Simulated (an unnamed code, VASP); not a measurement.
**Cross-check of TiSe2 between VASP and the unnamed code**

One calculation is typed for both programs; each brings its own data sets. How far apart do they land? The cell is taken from a series of runs on this material, whose earlier steps may have relaxed, scaled, displaced or heated it; both programs get it as it stands.

Calculated with the unnamed code; plane waves, with VASP 6.6.1 beside it; PBEsol.

**1. Starting point**

The cell holds 3 atoms: 1 Ti and 2 Se. Cell: a = 3.570 Å, b = 3.570 Å, c = 29.927 Å, α = 90.0°, β = 90.0°, γ = 120.0°. Vacuum lies along c.

**2. The unnamed code: zone-centre phonons, PBEsol**

The unnamed code runs on its PAW soft_1 files.

Second derivatives magnify differences that forces hide, and they need a tight electronic threshold.

input.yaml

```yaml
crystal:
  lattice:
    - [3.5700007174, 0.0, 0.0]
    - [-1.7850003587, 3.0917113128, 0.0]
    - [0.0, 0.0, 29.9272]
  atoms:
    - { symbol: Ti, position: [0.0, 0.0, 0.3341441899] }
    - { symbol: Se, position: [0.3333333333, 0.6666666667, 0.384421873] }
    - { symbol: Se, position: [0.6666666667, 0.3333333333, 0.2838665068] }
  periodic: [true, true, false]
kpoints:
  mp_grid: { grid: [15, 15, 1] }
hamiltonian:
  xc: pbesol
  pseudopotentials: { kind: paw, paw: { folder: soft_1 }, xc_functional: pbe }
scf:
  occupations: { method: methfessel_paxton, width: 0.2 }
output:
  eigenvalues: true
phonons:
  method: dfpt
```

Run with:

```sh
dft run input.yaml --threads 4 --pin off --max-ram 16384MiB --backend cpu --events-out ev --progress --plain --runs-dir out
```

Numbers of over 12 decimals in the logs are rounded to 6 here.

Output:

```text
Warning: crystal.symmetry: narrowed to the stabiliser of the run's FFT grids — unitary ops 12 → 6. A phonons.method: dfpt run fills in the rows of the dynamical matrix that it does not solve by its symmetry operations, which is exact only for operations that map its FFT grids onto themselves: filled in by any other, the frequencies could depend on the order in which like atoms are typed, or, by more than the grids' own error, on where the crystal sits among the grids' points. Excluded: 6 operations. The run can therefore solve more perturbations, solve them on more k-points, or both, and cost more. [rest of the remark cut]
Engine: dft, aarch64-unknown-linux-gnu
Pseudopotentials: kind: paw
Pseudopotential: Ti, paw, valence charge 12, recommended cutoff 420 eV (normal), soft_1/Ti.paw
Pseudopotential: Se, paw, valence charge 16, recommended cutoff 420 eV (normal), soft_1/Se.paw
Functional definition: PBEsol
  exchange = pbesol_x
  correlation = pbesol_c
Crystal: 3 atoms, lattice volume = 330.319 Å³
Basis set: ecut = 420 eV, 6359 PW (Γ), exchange–correlation on 48×48×432 points (8 copies of the dense FFT grid, shifted against one another)
Bands: 27, of which v1, the nominal top of the filled ones, is band 22 counted from 1 (21 counted from 0)
Symmetry: 12 space group operations
k-points: 64 of 225 (irreducible under 2 space group operations, time reversal used)
Non-local potential: Ti, projectors of the file, l = 0: 3, l = 1: 2, l = 2: 3, l = 3: 1
Non-local potential: Se, projectors of the file, l = 0: 2, l = 1: 2, l = 2: 3, l = 3: 1
PAW form: soft (Blöchl's): semilocal exchange-correlation on the pseudo side does not see the compensation charge
PAW frozen core: Ti, regenerated for the run's functional, and the local potential with it (the file was generated under x = pbe(κ = 0.804, μ = 0.219515), c = pbe(β = 0.066725))
PAW frozen core: Se, regenerated for the run's functional, and the local potential with it (the file was generated under x = pbe(κ = 0.804, μ = 0.219515), c = pbe(β = 0.066725))
PAW one-centre angular grid: Ti, 590 points (default); XC on 64 Gauss nodes
PAW one-centre angular grid: Se, 590 points (default); XC on 64 Gauss nodes
Initial density: superposition of atomic densities (neutral atoms: chi_scale 0, normalization atom)
Initial wavefunctions: pseudopotential atomic-orbital guess
Functional: x = pbesol(κ = 0.804, μ = 0.123457), c = pbesol(β = 0.046)
SCF iter   1: F=—  HF=-13326.234544 eV  |F-HF|=—  |Δ(HF+E_count)|=         —  Δρ=2.45e-2  dr2=2.41e0  ethr=3.10e-3  ⟨swp⟩=11.2  Hψ=9871  notcnv=0
preconditioner: auto → LDOS  [insulator: Δε(μ)=0.254 eV  Ē_g=7.616 eV  σ=0.200 eV  W_gap=0.84  n_scr=18 (ndim 8)  ℏωp=8.2 eV  f_vac=0.768  D(μ)=0.21/eV (n_scr^D=2)  ε∞_Penn≈2.2  β→1.0]
SCF iter   2: F=—  HF=-13328.779302 eV  |F-HF|=—  |Δ(HF+E_count)|=    2.54e0  S|Δr|=    0.00e0  Δρ=9.06e-2  dr2=4.27e1  ethr=3.10e-3  ⟨swp⟩=4.7  Hψ=5025  notcnv=0  defer=1  recentre
SCF iter   3: F=—  HF=-13325.794563 eV  |F-HF|=—  |Δ(HF+E_count)|=    2.98e0  S|Δr|=    0.00e0  Δρ=1.43e-2  dr2=8.47e-1  ethr=3.10e-3  ⟨swp⟩=4.4  Hψ=4548  notcnv=0  defer=2
SCF iter   4: F=—  HF=-13325.646756 eV  |F-HF|=—  |Δ(HF+E_count)|=   1.48e-1  S|Δr|=    0.00e0  Δρ=3.73e-3  dr2=5.82e-2  ethr=1.93e-3  ⟨swp⟩=3.0  Hψ=3034  notcnv=0  defer=1
SCF iter   5: F=—  HF=-13325.630278 eV  |F-HF|=—  |Δ(HF+E_count)|=   1.65e-2  S|Δr|=    0.00e0  Δρ=1.01e-3  dr2=4.93e-3  ethr=1.32e-4  ⟨swp⟩=2.7  Hψ=2845  notcnv=0  defer=1
SCF iter   6: F=—  HF=-13325.629524 eV  |F-HF|=—  |Δ(HF+E_count)|=   7.55e-4  S|Δr|=    0.00e0  Δρ=9.51e-5  dr2=4.77e-5  ethr=1.12e-5  ⟨swp⟩=2.1  Hψ=2521  notcnv=0  defer=1
SCF iter   7: F=—  HF=-13325.629501 eV  |F-HF|=—  |Δ(HF+E_count)|=   2.29e-5  S|Δr|=    0.00e0  Δρ=2.57e-5  dr2=1.23e-6  ethr=1.08e-7  ⟨swp⟩=3.1  Hψ=3725  notcnv=0  defer=1
SCF iter   8: F=—  HF=-13325.629561 eV  |F-HF|=—  |Δ(HF+E_count)|=   6.02e-5  S|Δr|=    0.00e0  Δρ=4.40e-6  dr2=7.04e-8  ethr=2.79e-9  ⟨swp⟩=3.1  Hψ=3619  notcnv=0  defer=1
SCF iter   9: F=—  HF=-13325.629561 eV  |F-HF|=—  |Δ(HF+E_count)|=   1.90e-7  S|Δr|=    0.00e0  Δρ=1.36e-6  dr2=9.95e-9  ethr=1.60e-10  ⟨swp⟩=3.1  Hψ=2850  notcnv=0  defer=1
SCF iter  10: F=—  HF=-13325.629561 eV  |F-HF|=—  |Δ(HF+E_count)|=   1.41e-8  S|Δr|=    0.00e0  Δρ=1.21e-7  dr2=1.22e-10  ethr=2.26e-11  ⟨swp⟩=2.6  Hψ=2642  notcnv=0  defer=1
SCF iter  11: F=—  HF=-13325.629561 eV  |F-HF|=—  |Δ(HF+E_count)|=   2.28e-9  S|Δr|=    0.00e0  Δρ=4.92e-8  dr2=1.37e-11  ethr=1.00e-12  ⟨swp⟩=14.0  Hψ=12594  notcnv=0
SCF iter  12: F=-13325.629561 eV  HF=-13325.629561 eV  |F-HF|=7.82e-11  |Δ(HF+E_count)|=  1.16e-10  S|Δr|=    0.00e0  Δρ=9.48e-9  dr2=2.69e-13  ethr=1.00e-12  ⟨swp⟩=7.0  Hψ=7704  notcnv=0
SCF 1 converged in 12 iterations: F = -13325.629561 eV  dr2 = 2.69e-13
  greatest PAW one-centre occupation: 1.000 electrons in one spin orbital (limit 2), on the Se atom at site 2 (counted from 0), in its partial waves of l = 2
DFPT response loops at Γ: preconditioner auto → none (partly filled bands, converged f_vac=0.775); β = 0.50; Broyden in place of MSR1
SCF converged after 12 iterations
Stability not checked: this state was not tested for a lower state beside it, because cold or Methfessel-Paxton smearing, or corrected tetrahedra, fill the levels in a way that the test cannot read (fill_not_monotonic; see scf.lower_state_search)
Free energy (F): -13325.629561 eV
Harris-Foulkes:  -13325.629561 eV  (|F-HF|=7.82e-11)
Internal energy: -13325.631632 eV  (E = F + TS)
E sigma→0 (E₀):  -13325.630079 eV
Entropy (-TS):   0.002071 eV (0.690 meV/atom)
Fermi energy:    -5.407314 eV
Step filling:    the computed levels leave a gap of 0.0000 eV = 0.0 smearing widths at the electron count; against every level under it full and every level over it empty, smearing changes F+E_penalty+E_count by -0.301 meV and its σ→0 estimate by -0.819 meV
--- Per-component energies (eV) ---
  E_band       = -1581.697220
  E_kinetic    = 500.030668
  E_local      = -99933.418216  (includes V_loc(G=0)·N_el)
  E_nonlocal   = -644.893166
  E_hartree    = 49685.978990
  E_xc         = -284.166467
  E_vxc        = -325.277813  (∫ρ·V_xc dr)
  E_paw        = -5188.716543  (= ΣΔE_a)
  E_vpaw       = -550.095869  (= ΣTr[D̂ρ^β])
  E_aug_tail   = -0.000826  (compensation charges beyond the density's cutoff)
  E_ewald      = 42537.397639
  E_core_change = 2.156288  (= ΣΔE_core)
  E_smearing   = 0.002071  (= −TS)
  E_closure    = 0.000000  (closes the sum)
  Σ components = -13325.629561   (vs F -13325.629561, Δ=0.00e0)
--- Band table (eV; the first three rows and the last of 64) ---
  k-point 0: bands = [... 18 lower, -7.7711, -6.6706, -5.0332, -5.0332, -5.0316, -5.0316, -4.5416, -1.8580, ... 1 higher]
  k-point 1: bands = [... 18 lower, -7.7560, -6.5162, -5.6769, -5.4615, -4.8591, -4.6267, -4.3558, -2.1383, ... 1 higher]
  k-point 2: bands = [... 18 lower, -7.7174, -6.5705, -6.2770, -5.8663, -4.9088, -4.2992, -4.1255, -2.6163, ... 1 higher]
  k-point 63: bands = [... 18 lower, -8.2183, -8.0413, -7.7748, -6.9780, -4.6052, -4.1103, -3.9487, -2.8866, ... 1 higher]
--- Phonons (Γ-DFPT): 6 representative perturbations + reference, on 64 of 225 k-points (Σ response iterations 26) ---
  ASR residual: 3.554e-5 → 0.000e0 eV/Å²; symmetrization residual: 1.994e-5 eV/Å²
  The last average, over the group as it would stand without the narrowing to the FFT grids, took up to 1.445e-6 eV/Å² of the zone centre's force constants
  ASR residual per site (eV/Å²): 3.55e-5 4.82e-6 1.09e-5
  Γ frequencies (cm⁻¹): 0.00 0.00 0.00 130.63 130.63 137.20 137.20 187.06 286.09
  non-analytic LO–TO correction: not included (Born effective charges unavailable; polar crystals: no LO–TO splitting at Γ)
```

Wall time 3.5 min (4 threads of Arm Neoverse N1, shared host); peak memory 2.1 GiB.

In the SCF lines HF is the Harris–Foulkes energy and dr2 the Hartree energy of the density residual, in eV; the loop may stop once dr2 is under the threshold and the program's other checks hold. Hψ counts applications of the Hamiltonian.

[end of part 1 of 2]

[Lines on the potential files, build, host, timing and source positions are cut from VASP's logs without a mark.]

[Logs are printed without paths, hosts, clocks, repeated set-up lines and the standing remarks that a program may print on its own settings, such as how far it seeks lower states.]

[Hosts, paths, dates, database ids (printed as entryN), source tags and the programs' standing remarks are cut or masked in the printed files.]

[VASP runs that did not converge can be left out without a line of their own.]
